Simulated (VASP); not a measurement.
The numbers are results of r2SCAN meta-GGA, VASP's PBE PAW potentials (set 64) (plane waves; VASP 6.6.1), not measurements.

Gaps are without spin-orbit coupling.

```yaml
volume_per_atom: 27.13 Å³/atom
band gap (over mesh and band path): 1.69 eV
smallest direct gap (over mesh and band path): 1.69 eV
```

Q: Which relaxed crystal gives these values?
(A) BaF2, Fm-3m (225)
(B) BN, P6_3mc (186)
(C) CuI, F-43m (216)
(D) Na2S, Fm-3m (225)

A: C, CuI, F-43m (216)
